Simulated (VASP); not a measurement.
Method: PBE GGA, VASP's PBE PAW potentials (set 64) (plane waves; VASP 6.6.1).

VASP input:

**INCAR**
```
! general
SYSTEM  = ZnTe
PREC    = Accurate
ENCUT   = 400
LREAL   = .FALSE.
LASPH   = .TRUE.

! electronic loop
EDIFF   = 1E-6
NELM    = 100
ALGO    = Normal
LMAXMIX = 4

! smearing
ISMEAR  = 0
SIGMA   = 0.05

! functional
GGA     = PE

! ions
IBRION  = 2
NSW     = 60
ISIF    = 3
EDIFFG  = -0.01

! output
LWAVE   = .FALSE.
LCHARG  = .FALSE.
```

POSCAR:
```
ZnTe
1
    0.0000000000     3.0870065813     3.0870065813
    3.0870065813     0.0000000000     3.0870065813
    3.0870065813     3.0870065813     0.0000000000
Zn Te
1 1
Direct
  0.0000000000   0.0000000000   0.0000000000
  0.2500000000   0.2500000000   0.2500000000
```

**KPOINTS**
```
K-points
0
Gamma
  7 7 7
0 0 0
```

POTCAR, in this order: Zn Te (PBE.64 set). Program: vasp_std.

### Question
What will the output report for the number of irreducible k-points (NKPTS), number of bands (NBANDS), largest plane-wave count, number of space-group operations, FFT grid (NGX, NGY, NGZ)?

### Answer

```
Quantity                                       Value
--------------------------------------  ------------
number of irreducible k-points (NKPTS)            20
number of bands (NBANDS)                          13
largest plane-wave count                        1078
number of space-group operations                  24
FFT grid (NGX, NGY, NGZ)                28 × 28 × 28
```

The compound is ZnTe in the zinc blende structure. This run relaxes it. Symmetry was kept, so distortions that lower it aren't found. The start is the result of an earlier pass.
